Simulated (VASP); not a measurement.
# A slab model of Bi2Se3 quintuple layer monolayer, part 3 of 3

How does Bi2Se3 quintuple layer monolayer behave as a surface?

VASP 6.6.1; PBE with D3(BJ); plane waves and PAW (Se, Bi).

So far. Step 2 (Surface relaxation): The run ended after 13 ionic steps, 0.098 eV below its first step, once forces and stress met EDIFFG = -0.02. Step 3 (Vacuum level and density of states): The vacuum level lies 5.94 eV above the highest filled level at the upper face; both faces agree, as the slab has next to no dipole.

### 4. The slab in a field, field -0.1

A field across the slab, with the atoms held, gives the electronic response: the dipole changes linearly with the field, and the energy has a linear term from the slab's own dipole and a quadratic one from its polarisability.

INCAR

```
SYSTEM = Bi2Se3
PREC = Normal
ENCUT = 300
EDIFF = 1E-06
NELM = 120
ISMEAR = -1
SIGMA = 0.05
LREAL = .FALSE.
ALGO = Fast
GGA = PE
IVDW = 12
NBANDS = 20
LORBIT = 11
LWAVE = .FALSE.
LCHARG = .FALSE.
KPAR = 2
LASPH = .TRUE.
IDIPOL = 3
LDIPOL = .TRUE.
DIPOL = 0.5 0.5 0.5
EFIELD = -0.1
LVHAR = .TRUE.
```

POSCAR

```
Bi2Se3
1.0
    4.1217974546      0.0000000000      0.0000000000
   -2.0608987273      3.5695813050      0.0000000000
    0.0000000000      0.0000000000     25.2000000000
Se Bi
3 2
Direct
    0.3333333333      0.6666666667      0.3605646895
    0.0000000000      0.0000000000      0.5000000000
    0.6666666667      0.3333333333      0.6394353105
    0.6666666667      0.3333333333      0.4233509058
    0.3333333333      0.6666666667      0.5766490942
```

KPOINTS

```
Automatic mesh
0
Gamma
12 12 1
0 0 0
```

The projector-augmented-wave data sets are Se and Bi (PBE family, release 64).

Started as:

```console
mpirun -np 2 vasp_std
```

The log of the run:

```text
[... set-up lines as in an earlier step ...]
 entering main loop
       N       E                     dE             d eps       ncg     rms          rms(c)
DAV:   1     0.167660193840E+03    0.16766E+03   -0.68881E+03   760   0.658E+02
DAV:   2     0.235394189854E+01   -0.16531E+03   -0.16154E+03  1192   0.152E+02
DAV:   3    -0.201434320364E+02   -0.22497E+02   -0.22250E+02   900   0.653E+01
DAV:   4    -0.210755199475E+02   -0.93209E+00   -0.92986E+00  1176   0.150E+01
DAV:   5    -0.210832899279E+02   -0.77700E-02   -0.77611E-02  1040   0.143E+00    0.662E+00
RMM:   6    -0.202203484459E+02    0.86294E+00   -0.14460E+00   782   0.424E+00    0.390E+00
RMM:   7    -0.202380875546E+02   -0.17739E-01   -0.34344E-01   822   0.237E+00    0.206E+00
RMM:   8    -0.202452854015E+02   -0.71978E-02   -0.11506E-01   902   0.128E+00    0.991E-01
RMM:   9    -0.202004725626E+02    0.44813E-01   -0.25543E-02   831   0.736E-01    0.224E-01
RMM:  10    -0.201999473039E+02    0.52526E-03   -0.46767E-03   994   0.326E-01    0.181E-01
RMM:  11    -0.201999999755E+02   -0.52672E-04   -0.75604E-04   924   0.135E-01    0.370E-02
RMM:  12    -0.201999780442E+02    0.21931E-04   -0.18709E-04   947   0.659E-02    0.139E-02
RMM:  13    -0.202000297503E+02   -0.51706E-04   -0.55489E-05   993   0.353E-02    0.547E-03
RMM:  14    -0.202000468568E+02   -0.17107E-04   -0.14092E-05   973   0.171E-02    0.284E-03
RMM:  15    -0.202000817732E+02   -0.34916E-04   -0.36635E-06   719   0.841E-03    0.221E-03
RMM:  16    -0.202000853019E+02   -0.35287E-05   -0.96645E-07   620   0.442E-03    0.780E-04
RMM:  17    -0.202001081060E+02   -0.22804E-04   -0.29773E-06   729   0.493E-03    0.918E-04
RMM:  18    -0.202001110983E+02   -0.29923E-05   -0.32771E-07   461   0.242E-03    0.443E-04
RMM:  19    -0.202001138375E+02   -0.27392E-05   -0.17156E-07   396   0.180E-03    0.206E-04
RMM:  20    -0.202001149661E+02   -0.11286E-05   -0.47986E-08   254   0.139E-03    0.110E-04
RMM:  21    -0.202001161094E+02   -0.11433E-05   -0.62774E-08   295   0.143E-03    0.189E-04
RMM:  22    -0.202001162146E+02   -0.10521E-06   -0.75480E-09   168   0.123E-03
   1 F= -.21799495E+02 E0= -.21799492E+02  d E =-.636120E-05
```

Wall time 43 s (2 MPI ranks of Intel Xeon Platinum 8488C (Sapphire Rapids), shared host); peak memory 0.42 GiB.

Parts of OUTCAR (step 4):

```text
The static configuration has the point symmetry D_3d.

 Found     19 irreducible k-points:

   NELECT =      28.0000    total number of electrons

 dipolmoment           0.000000      0.000000     -0.072626 electrons x Angstroem

 E-fermi :  -1.6570

 k-point     1 :       0.0000    0.0000    0.0000
  band No.  band energies     occupation
    ...
     10      -3.2051      2.00000
     11      -2.9504      2.00000
     12      -2.8501      2.00000
     13      -2.8501      2.00000
     14      -2.5672      2.00000
     15      -1.2692      0.00086
     16      -0.0210      0.00000
     17      -0.0210      0.00000
     18       0.4975      0.00000
     19       0.9838      0.00000
    ...

 k-point     2 :       0.0833   -0.0000    0.0000
  band No.  band energies     occupation
    ...
     10      -3.3150      2.00000
     11      -3.2882      2.00000
     12      -2.8144      2.00000
     13      -2.6131      2.00000
     14      -2.2612      1.99999
     15      -0.8329      0.00000
     16      -0.2637      0.00000
     17       0.0923      0.00000
     18       0.7120      0.00000
     19       1.0870      0.00000
    ...

 Edisp (eV)   -1.59938

  Total       0.07841     0.07841     0.09480    -0.00000     0.00000     0.00000
  in kB       0.33883     0.33883     0.40964    -0.00000     0.00000     0.00000
  external pressure =        0.36 kB  Pullay stress =        0.00 kB

 POSITION                                       TOTAL-FORCE (eV/Angst)
 -----------------------------------------------------------------------------------
     -0.00000      2.37972      9.08623         0.000000     -0.000000     -0.022303
      0.00000      0.00000     12.60000         0.000000      0.000000     -0.027402
      2.06090      1.18986     16.11377        -0.000000      0.000000      0.002847
      2.06090      1.18986     10.66844         0.000000      0.000000      0.013345
     -0.00000      2.37972     14.53156        -0.000000     -0.000000      0.033512
 -----------------------------------------------------------------------------------
    total drift:                                0.000000     -0.000000     -0.000021

  FREE ENERGIE OF THE ION-ELECTRON SYSTEM (eV)
  ---------------------------------------------------
  free  energy   TOTEN  =       -21.7994953405 eV

  energy  without entropy=      -21.7994889793  energy(sigma->0) =      -21.79949216

 vacuum level on the upper side and lower side of the slab         4.507         2.973

 total charge
# of ion       s       p       d       tot
------------------------------------------
    1        1.483   2.279   0.019   3.781
    2        1.470   2.332   0.021   3.823
    3        1.484   2.274   0.019   3.777
    4        1.827   1.522   0.157   3.506
    5        1.827   1.525   0.156   3.508
--------------------------------------------------
tot          8.091   9.932   0.372  18.395

[... 8 parts as in an earlier step ...]

[... 5 further parts left out ...]
```

Numbers from this step:

```
electronic cycles              : 22
dipole moment                  : 0, 0, -0.07263 e·Å
gap on the k-mesh              : 0.9342 eV
least direct gap on the k-mesh : 1.298 eV
```

Zero at the Fermi level. Table of planar average of the electrostatic potential by height:

height (Å), planar average of the electrostatic potential (eV) and a bar from the least value:
```
      0.0        5.4 #############################
      0.5        4.6 ###########################
      1.0        4.7 ###########################
      1.5        4.7 ###########################
      2.0        4.8 ############################
      2.5        4.8 ############################
      3.0        4.9 ############################
      3.5        4.9 ############################
      4.0        5.0 ############################
      4.5        5.0 ############################
      5.0        5.1 ############################
      5.5        5.1 ############################
      6.0        5.2 ############################
      6.5        5.2 ############################
      7.0        5.2 ############################
      7.5        5.0 ############################
      8.0        3.9 ##########################
      8.5       -1.0 #################
      9.0       -5.0 ##########
      9.5       -5.5 #########
     10.0       -6.2 ########
     10.5      -10.2 
     11.0       -8.9 ###
     11.5       -2.9 ##############
     12.0       -2.5 ##############
     12.5       -5.0 ##########
     13.0       -4.2 ###########
     13.5       -1.2 #################
     14.0       -6.7 #######
     14.5      -10.5 
     15.0       -8.0 ####
     15.5       -5.3 #########
     16.0       -5.4 #########
     16.5       -3.4 #############
     17.0        2.9 ########################
     17.5        4.9 ############################
     18.0        5.4 #############################
     18.5        5.5 #############################
     19.0        5.6 #############################
     19.5        5.6 #############################
     20.0        5.7 #############################
     20.5        5.7 #############################
     21.0        5.8 #############################
     21.5        5.8 #############################
     22.0        5.9 ##############################
     22.5        5.9 ##############################
     23.0        6.0 ##############################
     23.5        6.0 ##############################
     24.0        6.1 ##############################
     24.5        6.1 ##############################
     25.0        5.9 ##############################
```

VASP counts the dipole in electrons times Å, so a positive number points the physical dipole along −c. A positive EFIELD is likewise a physical field along −c.

Energy at zero smearing: -21.79949 eV.

### 5. The slab in a field, field 0.1

Changes to INCAR since step 4:

```diff
@@ -20,3 +20,3 @@
 DIPOL = 0.5 0.5 0.5
-EFIELD = -0.1
+EFIELD = 0.1
 LVHAR = .TRUE.
```

POSCAR is that of step 4.

KPOINTS is that of step 4.

Started as:

```console
mpirun -np 2 vasp_std
```

The log of the run:

```text
[... set-up lines as in an earlier step ...]
 entering main loop
       N       E                     dE             d eps       ncg     rms          rms(c)
DAV:   1     0.167595827312E+03    0.16760E+03   -0.68840E+03   760   0.658E+02
DAV:   2     0.205938094817E+01   -0.16554E+03   -0.16223E+03  1204   0.151E+02
DAV:   3    -0.201484174362E+02   -0.22208E+02   -0.21994E+02   904   0.648E+01
DAV:   4    -0.210738495053E+02   -0.92543E+00   -0.92247E+00  1192   0.148E+01
DAV:   5    -0.210832787362E+02   -0.94292E-02   -0.94185E-02  1032   0.145E+00    0.662E+00
RMM:   6    -0.202204925339E+02    0.86279E+00   -0.14428E+00   784   0.424E+00    0.390E+00
RMM:   7    -0.202378669934E+02   -0.17374E-01   -0.34203E-01   821   0.237E+00    0.206E+00
RMM:   8    -0.202452551765E+02   -0.73882E-02   -0.11455E-01   911   0.128E+00    0.989E-01
RMM:   9    -0.202004878093E+02    0.44767E-01   -0.25554E-02   845   0.734E-01    0.224E-01
RMM:  10    -0.201999471599E+02    0.54065E-03   -0.46144E-03   999   0.324E-01    0.180E-01
RMM:  12    -0.201999776156E+02    0.27201E-04   -0.18140E-04   949   0.650E-02    0.141E-02
RMM:  13    -0.202000284570E+02   -0.50841E-04   -0.53977E-05   985   0.352E-02    0.597E-03
RMM:  14    -0.202000459371E+02   -0.17480E-04   -0.14701E-05   976   0.172E-02    0.306E-03
RMM:  15    -0.202000737793E+02   -0.27842E-04   -0.30357E-06   704   0.806E-03    0.176E-03
RMM:  16    -0.202000862982E+02   -0.12519E-04   -0.12725E-06   648   0.464E-03    0.918E-04
RMM:  17    -0.202001066165E+02   -0.20318E-04   -0.21680E-06   714   0.438E-03    0.560E-04
RMM:  18    -0.202001116773E+02   -0.50607E-05   -0.60302E-07   525   0.268E-03    0.350E-04
RMM:  19    -0.202001146331E+02   -0.29559E-05   -0.20202E-07   399   0.189E-03    0.311E-04
RMM:  20    -0.202001151881E+02   -0.55493E-06   -0.48053E-08   250   0.138E-03
   1 F= -.21799494E+02 E0= -.21799491E+02  d E =-.636144E-05
```

It took 29 s on 2 MPI ranks; peak memory 0.42 GiB; 56 s of CPU time.

Parts of OUTCAR (step 5):

```text
   NELECT =      28.0000    total number of electrons

 dipolmoment           0.000000      0.000000      0.072500 electrons x Angstroem

 E-fermi :  -1.6571

 k-point     1 :       0.0000    0.0000    0.0000
  band No.  band energies     occupation
    ...
     10      -3.2052      2.00000
     11      -2.9505      2.00000
     12      -2.8502      2.00000
     13      -2.8502      2.00000
     14      -2.5672      2.00000
     15      -1.2693      0.00086
     16      -0.0211      0.00000
     17      -0.0211      0.00000
     18       0.4974      0.00000
     19       0.9837      0.00000
    ...

 Edisp (eV)   -1.59938

  Total       0.07839     0.07839     0.09492     0.00000     0.00000     0.00000
  in kB       0.33875     0.33875     0.41015     0.00000     0.00000     0.00000
  external pressure =        0.36 kB  Pullay stress =        0.00 kB

 POSITION                                       TOTAL-FORCE (eV/Angst)
 -----------------------------------------------------------------------------------
     -0.00000      2.37972      9.08623         0.000000     -0.000000     -0.002952
      0.00000      0.00000     12.60000         0.000000     -0.000000      0.027360
      2.06090      1.18986     16.11377        -0.000000      0.000000      0.022367
      2.06090      1.18986     10.66844         0.000000     -0.000000     -0.033471
     -0.00000      2.37972     14.53156         0.000000     -0.000000     -0.013304
 -----------------------------------------------------------------------------------
    total drift:                               -0.000000      0.000000      0.000214

  FREE ENERGIE OF THE ION-ELECTRON SYSTEM (eV)
  ---------------------------------------------------
  free  energy   TOTEN  =       -21.7994943140 eV

  energy  without entropy=      -21.7994879526  energy(sigma->0) =      -21.79949113

 vacuum level on the upper side and lower side of the slab         2.973         4.507

[... 8 parts as in an earlier step ...]

[... 9 further parts left out ...]
```

Numbers from this step:

```yaml
electronic_cycles: 20
dipole_moment: 0, 0, 0.0725 e·Å
```

Zero at the Fermi level. Table of planar average of the electrostatic potential by height:

```csv
height (Å),planar average of the electrostatic potential (eV)
0.0,5.40
0.5,6.16
1.0,6.11
1.5,6.06
2.0,6.01
2.5,5.96
3.0,5.91
3.5,5.86
4.0,5.81
4.5,5.76
5.0,5.71
5.5,5.66
6.0,5.61
6.5,5.54
7.0,5.44
7.5,5.14
8.0,4.01
8.5,-0.990
9.0,-4.94
9.5,-5.50
10.0,-6.13
10.5,-10.2
11.0,-8.86
11.5,-2.90
12.0,-2.48
12.5,-4.97
13.0,-4.18
13.5,-1.24
14.0,-6.69
14.5,-10.5
15.0,-8.04
15.5,-5.28
16.0,-5.41
16.5,-3.38
17.0,2.79
17.5,4.75
18.0,5.16
18.5,5.22
19.0,5.20
19.5,5.15
20.0,5.10
20.5,5.05
21.0,5.00
21.5,4.95
22.0,4.90
22.5,4.85
23.0,4.80
23.5,4.75
24.0,4.70
24.5,4.65
25.0,4.91
```

Energy at zero smearing: -21.79949 eV.

### 6. Derived quantities

This step: slab, PBE + D3(BJ); plane waves and PAW (VASP 6.6.1).

Derived from the runs above.

Numbers from this step:

```
polarisability per area of the slab or monolayer : 0.7102 Å
ionisation potential at the upper face           : 5.942 eV
```

VASP counts both for electrons: a positive EFIELD is a field along -c, and a positive dipole, in electrons times A, points along -c. Field, by row:

```csv
EFIELD (eV/Å),dipole along z (e Å),energy change (eV)
-0.1,-0.07263,-0.003632
0,0,0
0.1,0.0725,-0.003631
```

The polarisability is the slope of the dipole against the field, as a volume for each unit of area.

### 7. What came out

```
ionisation potential of the slab                 : 5.94 eV
polarisability per area of the slab or monolayer : 0.710 Å
```

In words: The ionisation potential is 5.94 eV at both faces. The atom that ends on top (Se) moved inwards by 0.09 Å, counted from the mean of all atoms. Semilocal band edges put the ionisation potential too low and the gap too small. Spin-orbit coupling is left out, which matters for the heavy elements here. The slab has a gap, so the level below the vacuum is counted from the highest filled level.

[Lines on the potential files, build, host, timing and source positions are cut from VASP's logs without a mark.]

[Logs are printed without paths, hosts, clocks, repeated set-up lines and the standing remarks that a program may print on its own settings, such as how far it seeks lower states.]

[Hosts, paths, dates, database ids (printed as entryN), source tags and the programs' standing remarks are cut or masked in the printed files.]

[In band tables of VASP the shares of atoms and orbitals are scaled to a sum of 1 inside the atoms' spheres.]

[Runs that stopped without an error message from VASP are left out.]
